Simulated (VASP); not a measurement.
Method: PBE GGA, VASP's PBE PAW potentials (set 64) (plane waves; VASP).

The input files of a VASP run:

**POSCAR**
```
HfB2
1
    1.5952770000    -2.7631010000     0.0000000000
    1.5952770000     2.7631010000     0.0000000000
    0.0000000000     0.0000000000     3.5360280000
Hf B
1 2
Direct
  0.0073180000   0.0178690000   0.0036900000
  0.3175060000   0.6489240000   0.5014890000
  0.6751760000   0.3332060000   0.4948210000
```

### KPOINTS
```
Automatic mesh
0
Gamma
  10 10 8
```

### INCAR
```
SYSTEM = HfB2
PREC = Accurate
ENCUT = 400
EDIFF = 1E-6
NELM = 100
ALGO = Normal
LREAL = .FALSE.
LASPH = .TRUE.
ISMEAR = 0
SIGMA = 0.1
GGA = PE
LMAXMIX = 6
LWAVE = .FALSE.
LCHARG = .FALSE.
ISIF = 2
```

POTCAR, in this order: Hf_pv B (PBE.64 set). Program: vasp_std.

Output of the run:

OSZICAR:
```
       N       E                     dE             d eps       ncg     rms          rms(c)
DAV:   1     0.195766179014E+02    0.19577E+02   -0.71990E+03  9704   0.102E+03
DAV:   2    -0.271855726772E+02   -0.46762E+02   -0.43948E+02 11792   0.206E+02
DAV:   3    -0.286143636082E+02   -0.14288E+01   -0.14098E+01 12800   0.283E+01
DAV:   4    -0.286260722651E+02   -0.11709E-01   -0.11697E-01 11708   0.281E+00
DAV:   5    -0.286262155571E+02   -0.14329E-03   -0.14326E-03 12740   0.239E-01    0.487E+01
DAV:   6    -0.263846623438E+02    0.22416E+01   -0.53661E+00 11968   0.147E+01    0.360E+01
DAV:   7    -0.263458206810E+02    0.38842E-01   -0.15842E+00 12528   0.840E+00    0.118E+01
DAV:   8    -0.262917970526E+02    0.54024E-01   -0.41227E-01 11804   0.436E+00    0.165E+00
DAV:   9    -0.262870853538E+02    0.47117E-02   -0.32558E-02 11528   0.135E+00    0.255E-01
DAV:  10    -0.262870173512E+02    0.68003E-04   -0.88688E-04 11908   0.255E-01    0.347E-01
DAV:  11    -0.262870192013E+02   -0.18502E-05   -0.10290E-04 12200   0.802E-02    0.161E-01
DAV:  12    -0.262870155680E+02    0.36333E-05   -0.83681E-06 12144   0.252E-02    0.181E-02
DAV:  13    -0.262870157333E+02   -0.16524E-06   -0.34383E-07  6980   0.583E-03
   1 F= -.26287016E+02 E0= -.26286283E+02  d E =-.146572E-02
```

OUTCAR:
```
------------------------ aborting loop because EDIFF is reached ----------------------------------------
  FORCE on cell =-STRESS in cart. coord.  units (eV):
  Direction    XX          YY          ZZ          XY          YZ          ZX
  --------------------------------------------------------------------------------------
  Total       -1.9469557     -1.9758766     -1.5931225      0.1112544      0.0404056      0.0373707
  in kB     -100.0663605   -101.5527874    -81.8806341      5.7180677      2.0766978      1.9207190
  external PRESSURE =     -94.4999273 kB  Pullay stress =       0.0000000 kB
  volume of cell :       31.17
      direct lattice vectors                 reciprocal lattice vectors
     1.595277000 -2.763101000  0.000000000     0.313425192 -0.180956107  0.000000000
     1.595277000  2.763101000  0.000000000     0.313425192  0.180956107  0.000000000
     0.000000000  0.000000000  3.536028000     0.000000000  0.000000000  0.282803190
 POSITION                                       TOTAL-FORCE (eV/Angst)
 -----------------------------------------------------------------------------------
      0.04018      0.02915      0.01305        -0.739343     -0.562898     -0.251530
      1.54172      0.91574      1.77328         1.178458      0.016374      0.005613
      1.60865     -0.94490      1.74970        -0.439116      0.546523      0.245916
 -----------------------------------------------------------------------------------
    total drift:                                0.000004      0.000035      0.000145
  FREE ENERGIE OF THE ION-ELECTRON SYSTEM (eV)
  ---------------------------------------------------
  free  energy   TOTEN  =       -26.2870157333 eV

  energy  without entropy=      -26.2855500148  energy(sigma->0) =      -26.28628287
```
(Selected blocks of OUTCAR.)

### OUTCAR
```
 val. band max:        7.1990352819   @ k =   0.5000  -0.2000   0.0000

 cond. band min:       7.2438514583   @ k =   0.4000  -0.2000   0.1250


 Fermi energy:         7.2246649608

 k-point     1 :       0.0000    0.0000    0.0000
  band No.  band energies     occupation
      1     -23.4921      2.00000
      2     -23.0691      2.00000
      3     -23.0438      2.00000
      4      -6.1817      2.00000
      5       4.1866      2.00000
      6       4.3545      2.00000
      7       4.5716      2.00000
      8       4.7897      2.00000
      9      10.9938      0.00000
     10      11.1143      0.00000
     11      11.1867      0.00000
     12      11.4813      0.00000

 k-point     2 :       0.1000   -0.0000    0.0000
  band No.  band energies     occupation
      1     -23.4818      2.00000
      2     -23.1092      2.00000
      3     -23.0825      2.00000
      4      -5.9794      2.00000
      5       3.6605      2.00000
      6       4.3245      2.00000
      7       4.5999      2.00000
      8       4.7930      2.00000
      9      10.2557      0.00000
     10      10.8251      0.00000
     11      10.9898      0.00000
     12      11.3181      0.00000

 k-point     3 :      -0.0000    0.1000    0.0000
  band No.  band energies     occupation
      1     -23.4817      2.00000
      2     -23.1315      2.00000
      3     -23.0607      2.00000
      4      -5.9752      2.00000
      5       3.9564      2.00000
      6       4.2893      2.00000
      7       4.3907      2.00000
      8       4.6421      2.00000
      9      10.2383      0.00000
     10      10.9312      0.00000
     11      11.0899      0.00000
     12      11.3264      0.00000

 k-point     4 :      -0.1000    0.1000    0.0000
  band No.  band energies     occupation
      1     -23.4817      2.00000
      2     -23.1268      2.00000
      3     -23.0653      2.00000
      4      -5.9761      2.00000
      5       3.8413      2.00000
      6       4.2965      2.00000
...
```

At this cut-off the stress carries a Pulay error, which pulls relaxed volumes low. Unless said otherwise, spin-orbit coupling is left out, though it shifts the bands of the heavy elements here.

The structure is a typed HfB2 crystal (P6/mmm). The cell was not relaxed at this level, atoms are displaced from their ideal sites.
